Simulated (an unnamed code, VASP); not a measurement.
# CrSBr in two plane-wave programs, part 2 of 3

One calculation is typed for both programs; each brings its own data sets and cutoff. How far apart do they land? The structure shown is the end of the VASP relaxation below.

VASP 6.6.1 and the unnamed code.

So far: Starting point; VASP: relaxation, LDA.

### 3. The unnamed code: single point, LDA

Level of this step: the unnamed code beside VASP: Kohn-Sham DFT, plane waves, LDA (unnamed code).

The unnamed code runs on its default PAW (the set named soft_2) files.

The same cell, functional (in two slightly different forms), mesh and smearing now go to the unnamed code, which takes its cutoff from its data sets.

File input.yaml:

```yaml
crystal:
  lattice:
    - [3.54045614, 0.0, 0.0]
    - [0.0, 4.75547185, 0.0]
    - [0.0, 0.0, 20.60792774]
  atoms:
    - { symbol: Br, position: [0.5, 0.5, 0.63097414] }
    - { symbol: Br, position: [0.0, 0.0, 0.36902586] }
    - { symbol: Cr, position: [0.0, 0.5, 0.54721523], spin: 3.0 }
    - { symbol: Cr, position: [0.5, 0.0, 0.45278477], spin: 3.0 }
    - { symbol: S, position: [0.0, 0.0, 0.52731831] }
    - { symbol: S, position: [0.5, 0.5, 0.47268169] }
hamiltonian:
  xc: lda
  pseudopotentials: { kind: paw }
magnetization:
  spin_polarized: true
kpoints:
  mp_grid: { grid: [7, 5, 1] }
scf:
  occupations: { method: gaussian, width: 0.05 }
  n_extra_bands: 10
efield:
  axis: 3
  dipole_correction: true
  ramp_width: 0.04
output:
  forces: true
  eigenvalues: true
```

Started as:

```
$ dft run input.yaml --threads 4 --pin off --max-ram 9216MiB --backend cpu --events-out ev --progress --plain --runs-dir out
```

Numbers of over 12 decimals in the logs are rounded to 6 here.

Log:

```text
scf.n_extra_bands = 10 over 27 filled bands (N_el = 54.0): the run solves 37 bands
Engine: dft, x86_64-unknown-linux-gnu
Pseudopotentials: kind: paw
Pseudopotential: Br, paw, valence charge 7, recommended cutoff 420 eV (normal), Br.paw
Pseudopotential: Cr, paw, valence charge 14, recommended cutoff 420 eV (normal), Cr.paw
Pseudopotential: S, paw, valence charge 6, recommended cutoff 420 eV (normal), S.paw
Functional definition: SPW92
  exchange = slater_x
  correlation = pw_c
Crystal: 6 atoms, lattice volume = 346.966 Å³
Basis set: ecut = 420 eV, 6737 PW (Γ)
Bands: 37, of which v1, the nominal top of the filled ones, is band 27 counted from 1 (26 counted from 0)
Symmetry: 4 space group operations
k-points: 12 of 35
Non-local potential: Br, projectors of the file, l = 0: 2, l = 1: 2, l = 2: 2
Non-local potential: Cr, projectors of the file, l = 0: 3, l = 1: 2, l = 2: 3, l = 3: 1
Non-local potential: S, projectors of the file, l = 0: 2, l = 1: 2, l = 2: 2
PAW form: soft (Blöchl's): semilocal exchange-correlation on the pseudo side does not see the compensation charge
PAW frozen core: Br, regenerated for the run's functional, and the local potential with it (the file was generated under x = pbe(κ = 0.804, μ = 0.219515), c = pbe(β = 0.066725))
PAW frozen core: Cr, regenerated for the run's functional, and the local potential with it (the file was generated under x = pbe(κ = 0.804, μ = 0.219515), c = pbe(β = 0.066725))
PAW frozen core: S, regenerated for the run's functional, and the local potential with it (the file was generated under x = pbe(κ = 0.804, μ = 0.219515), c = pbe(β = 0.066725))
PAW one-centre angular grid: Br, 110 points (default); XC on 64 Gauss nodes
PAW one-centre angular grid: Cr, 590 points (default); XC on 64 Gauss nodes
PAW one-centre angular grid: S, 110 points (default); XC on 64 Gauss nodes
Initial density: superposition of atomic densities (neutral atoms: chi_scale 0, normalization atom)
Starting moments: Σ|m| = 6 μB on 2 of 6 sites
Initial wavefunctions: pseudopotential atomic-orbital guess
Functional: x = slater, c = lda
SCF iter   1: F=—  HF=-13779.401842 eV  |F-HF|=—  |Δ(HF+E_count)|=         —  Δρ=3.32e-2 (↑3.32e-2 ↓2.89e-2)  dr2=1.41e1  dr2_m=2.61e-1  M=6.000 μB ∫|m|=6.115 μB  β_m=1.00  ethr=3.10e-3  p=0.000 e·Å  D=3.28e-14 V/Å  ΔV_dip=-0.00 eV  dr2_dipole=3.23e-9  V_vac-E_F(+/−)=5.62/5.62 eV  ⟨swp⟩=12.1  Hψ=5214  notcnv=0
Mixer restart at iter 1: flushing history
efield: sawtooth ramp at fractional position 0.9800 (placed from the atoms, in the widest stretch of the axis that holds none; the zero of the levels goes with the place), width 0.0400; the density the first Hamiltonian is built on has a dipole p = 0.000 e·Å; the dipole correction subtracts the counter field D = 3.28e-14 V/Å, which shifts the + side's vacuum level by -0.00 eV against the − side's; the planar-averaged density in the ramp window peaks in size at 4.6e-7 e/Å³
preconditioner: auto → Resta (q_TF=auto, 2.001 Å⁻¹)  ε∞=2.9  [insulator: Δε(μ)=0.201 eV  Ē_g=9.008 eV  σ=0.050 eV  W_gap=1.00  n_scr=44 (ndim 8)  ℏωp=12.3 eV  f_vac=0.606  D(μ)=0.02/eV (n_scr^D=0)  ε∞_Penn≈2.9  vacuum switching on, ρ_ref=5.9e-3 e/Å³]
spin=Collinear: Resta preconditioning applied to the charge; magnetization (m = ρ↑ − ρ↓) channel mixes plain (no charge-response kernel on spin).
SCF iter   2: F=—  HF=-13777.029770 eV  |F-HF|=—  |Δ(HF+E_count)|=    2.37e0  Δρ=1.37e-2 (↑9.78e-3 ↓1.37e-2)  dr2=8.07e-1  dr2_m=2.51e-1  M=6.000 μB ∫|m|=6.325 μB  β_m=1.00  ethr=3.10e-3  p=-0.000 e·Å  D=-6.50e-6 V/Å  ΔV_dip=0.00 eV  dr2_dipole=1.62e-9  V_vac-E_F(+/−)=6.14/6.14 eV  ⟨swp⟩=3.2  Hψ=2166  notcnv=0  defer=66  κ⁻¹=1.0e0(r=1)
density mixer auto → broyden: gapped, with many states about μ (density of states about μ 0.52 of a free-electron gas's, 44 screened modes)
SCF iter   3: F=—  HF=-13776.653445 eV  |F-HF|=—  |Δ(HF+E_count)|=   3.76e-1  Δρ=4.94e-3 (↑4.90e-3 ↓4.94e-3)  dr2=1.78e-1  dr2_m=2.84e-3  M=6.000 μB ∫|m|=6.435 μB  β_m=1.00  ethr=1.49e-3  p=-0.000 e·Å  D=-1.47e-6 V/Å  ΔV_dip=0.00 eV  dr2_dipole=2.54e-11  V_vac-E_F(+/−)=6.00/6.00 eV  ⟨swp⟩=2.2  Hψ=1351  notcnv=0  defer=66  κ⁻¹=3.5e-2(r=2)
SCF iter   4: F=—  HF=-13776.523936 eV  |F-HF|=—  |Δ(HF+E_count)|=   1.30e-1  Δρ=2.78e-3 (↑2.75e-3 ↓2.78e-3)  dr2=5.51e-2  dr2_m=3.74e-4  M=6.000 μB ∫|m|=6.465 μB  β_m=1.00  ethr=3.29e-4  p=-0.000 e·Å  D=-2.36e-7 V/Å  ΔV_dip=0.00 eV  dr2_dipole=1.06e-13  V_vac-E_F(+/−)=5.85/5.85 eV  ⟨swp⟩=2.6  Hψ=1498  notcnv=0  defer=66  κ⁻¹=2.0e-3(r=3)
SCF iter   5: F=—  HF=-13776.488651 eV  |F-HF|=—  |Δ(HF+E_count)|=         —  Δρ=6.13e-4 (↑6.13e-4 ↓5.95e-4)  dr2=4.35e-3  dr2_m=4.16e-5  M=6.000 μB ∫|m|=6.487 μB  β_m=1.00  ethr=1.02e-4  p=0.000 e·Å  D=1.89e-7 V/Å  ΔV_dip=-0.00 eV  dr2_dipole=6.11e-12  V_vac-E_F(+/−)=5.74/5.74 eV  ⟨swp⟩=2.1  Hψ=1564  notcnv=0  defer=66  κ⁻¹=2.0e-3(r=3)
SCF iter   6: F=—  HF=-13776.490214 eV  |F-HF|=—  |Δ(HF+E_count)|=   1.56e-3  Δρ=3.84e-4 (↑3.84e-4 ↓3.67e-4)  dr2=2.07e-3  dr2_m=1.54e-5  M=6.000 μB ∫|m|=6.481 μB  β_m=1.00  ethr=8.06e-6  p=-0.000 e·Å  D=-1.21e-7 V/Å  ΔV_dip=0.00 eV  dr2_dipole=1.27e-12  V_vac-E_F(+/−)=5.73/5.73 eV  ⟨swp⟩=1.8  Hψ=1147  notcnv=0  defer=66  κ⁻¹=3.8e-5(r=4)
SCF iter   7: F=—  HF=-13776.491607 eV  |F-HF|=—  |Δ(HF+E_count)|=   1.39e-3  Δρ=1.20e-4 (↑1.14e-4 ↓1.20e-4)  dr2=2.04e-4  dr2_m=5.06e-6  M=6.000 μB ∫|m|=6.474 μB  β_m=1.00  ethr=3.84e-6  p=0.000 e·Å  D=6.03e-8 V/Å  ΔV_dip=-0.00 eV  dr2_dipole=1.46e-12  V_vac-E_F(+/−)=5.71/5.71 eV  ⟨swp⟩=2.0  Hψ=1313  notcnv=0  defer=66  κ⁻¹=2.8e-6(r=5)
SCF iter   8: F=—  HF=-13776.491558 eV  |F-HF|=—  |Δ(HF+E_count)|=   4.87e-5  Δρ=5.51e-5 (↑5.51e-5 ↓4.59e-5)  dr2=5.62e-5  dr2_m=3.17e-7  M=6.000 μB ∫|m|=6.475 μB  β_m=1.00  ethr=3.79e-7  p=-0.000 e·Å  D=-1.97e-7 V/Å  ΔV_dip=0.00 eV  dr2_dipole=1.55e-12  V_vac-E_F(+/−)=5.71/5.71 eV  ⟨swp⟩=2.7  Hψ=1485  notcnv=0  defer=66  κ⁻¹=4.4e-7(r=6)
SCF iter   9: F=—  HF=-13776.491546 eV  |F-HF|=—  |Δ(HF+E_count)|=   1.27e-5  Δρ=3.30e-5 (↑3.30e-5 ↓2.26e-5)  dr2=1.07e-5  dr2_m=3.81e-7  M=6.000 μB ∫|m|=6.475 μB  β_m=1.00  ethr=1.04e-7  p=0.000 e·Å  D=1.16e-7 V/Å  ΔV_dip=-0.00 eV  dr2_dipole=1.62e-12  V_vac-E_F(+/−)=5.70/5.70 eV  ⟨swp⟩=2.0  Hψ=1266  notcnv=0  defer=66  κ⁻¹=1.7e-7(r=7)
[...]
iter 21 did not close the SCF: its close was put off for the exchange–correlation potential of the local minority spin (scf_convergence_deferred on its scf_iter line)
SCF iter  21: F=-13776.491557 eV  HF=-13776.491557 eV  |F-HF|=1.26e-8  |Δ(HF+E_count)|=   5.57e-9  Δρ=1.20e-6 (↑1.20e-6 ↓1.04e-6)  dr2=2.41e-8  dr2_m=8.85e-11  M=6.000 μB ∫|m|=6.475 μB  β_m=1.00  ethr=3.09e-11  p=-0.000 e·Å  D=-3.42e-7 V/Å  ΔV_dip=0.00 eV  dr2_dipole=2.81e-11  V_vac-E_F(+/−)=5.70/5.70 eV  ⟨swp⟩=11.3  Hψ=4366  notcnv=0  κ⁻¹=3.1e-3(r=4)
iter 22 met the thresholds in force, and the SCF goes on: an eigenvalue changes by 4.27 meV, over its tolerance of 1.00 meV (output.eigenvalues, Limitations)
SCF iter  22: F=-13776.491557 eV  HF=-13776.491557 eV  |F-HF|=1.38e-9  |Δ(HF+E_count)|=  8.17e-10  Δρ=4.91e-7 (↑3.81e-7 ↓4.91e-7)  dr2=3.96e-9  dr2_m=1.44e-11  M=6.000 μB ∫|m|=6.475 μB  β_m=1.00  ethr=3.09e-11  p=-0.000 e·Å  D=-1.66e-8 V/Å  ΔV_dip=0.00 eV  dr2_dipole=4.64e-12  V_vac-E_F(+/−)=5.70/5.70 eV  ⟨swp⟩=2.5  Hψ=2591  notcnv=0  κ⁻¹=6.0e-4(r=5)
iter 23 met the thresholds in force, and the SCF goes on: an eigenvalue changes by 1.09 meV, over its tolerance of 1.00 meV (output.eigenvalues, Limitations)
SCF iter  23: F=-13776.491557 eV  HF=-13776.491557 eV  |F-HF|=3.78e-10  |Δ(HF+E_count)|=  6.95e-10  Δρ=2.09e-7 (↑2.09e-7 ↓1.94e-7)  dr2=6.38e-10  dr2_m=2.52e-12  M=6.000 μB ∫|m|=6.475 μB  β_m=1.00  ethr=7.34e-12  p=0.000 e·Å  D=9.75e-8 V/Å  ΔV_dip=-0.00 eV  dr2_dipole=6.18e-12  V_vac-E_F(+/−)=5.70/5.70 eV  ⟨swp⟩=1.3  Hψ=2320  notcnv=0
Mixer restart at iter 23: flushing history
iter 24 met the thresholds in force, and the SCF goes on: an eigenvalue changes by 2.88 meV, over its tolerance of 1.00 meV (output.eigenvalues, Limitations)
SCF iter  24: F=-13776.491557 eV  HF=-13776.491557 eV  |F-HF|=8.60e-9  |Δ(HF+E_count)|=  9.60e-10  Δρ=7.86e-7 (↑7.86e-7 ↓3.34e-7)  dr2=8.14e-9  dr2_m=1.76e-10  M=6.000 μB ∫|m|=6.475 μB  β_m=1.00  ethr=1.18e-12  p=-0.000 e·Å  D=-1.62e-6 V/Å  ΔV_dip=0.00 eV  dr2_dipole=5.20e-10  V_vac-E_F(+/−)=5.70/5.70 eV  ⟨swp⟩=1.0  Hψ=2481  notcnv=0  κ⁻¹=1.0e0(r=1)
SCF iter  25: F=-13776.491557 eV  HF=-13776.491557 eV  |F-HF|=9.04e-10  |Δ(HF+E_count)|=  7.40e-10  Δρ=8.74e-8 (↑8.74e-8 ↓7.55e-8)  dr2=6.81e-10  dr2_m=1.40e-12  M=6.000 μB ∫|m|=6.475 μB  ethr=1.18e-12  p=0.000 e·Å  D=1.99e-6 V/Å  ΔV_dip=-0.00 eV  dr2_dipole=2.55e-10  V_vac-E_F(+/−)=5.70/5.70 eV  ⟨swp⟩=1.0  Hψ=2394  notcnv=0
SCF 1 converged in 25 iterations: F = -13776.491557 eV  dr2 = 6.81e-10
  greatest PAW one-centre occupation: 1.000 electrons in one spin orbital (limit 2), on the Cr atom at site 3 (counted from 0), in its partial waves of l = 0
this state was not tested for a lower state beside it, because the mixer in use, unlike msr1, does not test its closes by its own steps (another_mixer; see scf.mixing.algorithm and scf.lower_state_search)
SCF converged after 25 iterations
an eigenvalue changed by more than its tolerance at an iteration that met the thresholds in force, so the SCF went on 3 times, its first undamped step at iteration 23: the last check found none over its tolerance
Magnetization: 6.0000 μB (30.0000 up, 24.0000 down)
Absolute magnetization: 6.4718 μB (∫|ρ↑−ρ↓|, with the PAW one-centre terms)
Spin contamination: 0.1088 ħ² per cell (⟨S²⟩ above its minimum at these occupations)
Per-site moments (μB) at R_I (Å): [(0.023127, 1.019895), (0.023127, 1.019895), (2.625398, 0.966778), (2.625398, 0.966778), (-0.069014, 0.966778), (-0.069015, 0.966778)]
Free energy (F): -13776.491557 eV
Harris-Foulkes:  -13776.491557 eV  (|F-HF|=9.04e-10)
Internal energy: -13776.491553 eV  (E = F + TS)
E sigma→0 (E₀):  -13776.491555 eV
Entropy (-TS):   -0.000004 eV (-0.001 meV/atom)
Fermi energy:    -1.090940 eV
Dipole field:    D = -0.000014 V/Å  (p = -0.000027 e·Å, saw-weighted, corrected)
Work function:   Φ+ = 5.6956 eV   Φ− = 5.6953 eV
Levels:          The Fermi level and band energies are counted from a zero that moves with the ramp; work functions are not
--- Per-component energies (eV) ---
  E_band       = -1056.917765
  E_kinetic    = 1166.462674
  E_local      = -33289.201527  (includes V_loc(G=0)·N_el)
  E_nonlocal   = 374.874397
  E_hartree    = 15974.011580
  E_xc         = -989.561757
  E_vxc        = -737.431575  (∫ρ·V_xc dr)
  E_paw        = -7744.785844  (= ΣΔE_a)
  E_vpaw       = -519.645622  (= ΣTr[D̂ρ^β])
  E_aug_tail   = 0.000713  (compensation charges beyond the density's cutoff)
  E_efield     = 0.000000  (sawtooth field / dipole correction)
  E_vefield    = 0.000000  (∫n·V_field dr)
  E_ewald      = 10730.258544
  E_core_change = 1.449667  (= ΣΔE_core)
  E_smearing   = -0.000004  (= −TS)
  E_closure    = -0.000000  (closes the sum)
  Σ components = -13776.491557   (vs F -13776.491557, Δ=0.00e0)
--- Forces (eV/Å), atoms counted from 1 ---
  atom   1  Br     0.00000000     0.00000000     0.00193315
  atom   2  Br     0.00000000     0.00000000    -0.00191209
  atom   3  Cr     0.00000000     0.00000000    -0.01083583
  atom   4  Cr     0.00000000     0.00000000     0.01081293
  atom   5  S      0.00000000     0.00000000     0.00186272
  atom   6  S      0.00000000     0.00000000    -0.00185328
  max |Σ_I F_I| component: 7.60e-6 eV/Å
--- Band table (eV; the first three rows and the last of 24) ---
  k-point 0 ↑: bands = [... 23 lower, -2.5247, -2.2858, -2.2683, -2.2140, -2.1825, -1.6046, -1.2065, -0.9612, ... 6 higher]
  k-point 1 ↑: bands = [... 23 lower, -3.0125, -2.3794, -2.1096, -2.0096, -1.9673, -1.8059, -1.7519, -0.2320, ... 6 higher]
  k-point 2 ↑: bands = [... 23 lower, -2.9300, -2.4068, -2.2432, -1.9090, -1.8280, -1.6701, -1.6207, 0.6530, ... 6 higher]
  k-point 11 ↓: bands = [... 23 lower, -3.1519, -0.0183, 0.0238, 0.5336, 0.5638, 0.6252, 0.6267, 2.0207, ... 6 higher]
```

The job ended after 10 s (4 threads of Intel Xeon 6975P-C (Granite Rapids), shared host; peak memory 0.99 GiB).

In the SCF lines HF is the Harris–Foulkes energy and dr2 the Hartree energy of the density residual, in eV; the loop may stop once dr2 is under the threshold and the program's other checks hold. Hψ counts applications of the Hamiltonian.

### 4. Side by side

Known differences besides the potentials themselves: the two LDA forms differ slightly; the data sets hold 54 valence electrons in the unnamed code (default PAW (the set named soft_2) files) and 38 in VASP; the cutoff is 420 eV in the unnamed code and 300 eV in VASP (PREC = Normal); VASP's log shows a relativistic correction to its local exchange, the unnamed code's none; site moments are counted in spheres of each program's own size. Total energies have different zeros and are not compared.

Compared:

```csv
quantity,unnamed code,VASP,difference
gap on the k mesh (eV),0.242,0.226,+0.017
total moment (μB),6.00,6.00,0.00
moment on Cr3 (μB),2.62,2.88,-0.25
moment on Cr4 (μB),2.62,2.88,-0.25
moment on S5 (μB),-0.07,-0.09,+0.02
moment on S6 (μB),-0.07,-0.09,+0.02
```

At this near-relaxed geometry the largest component of a force difference is 18 meV/Å. A gap on the mesh is an upper bound, since the band edges may lie between its points. VASP's last cycles still show a density residual of 9e-03, so its state may not be settled.

[end of part 2 of 3]

[Lines on the potential files, build, host, timing and source positions are cut from VASP's logs without a mark.]

[Logs are printed without paths, hosts, clocks, repeated set-up lines and the standing remarks that a program may print on its own settings, such as how far it seeks lower states.]

[Hosts, paths, dates, database ids (printed as entryN), source tags and the programs' standing remarks are cut or masked in the printed files.]
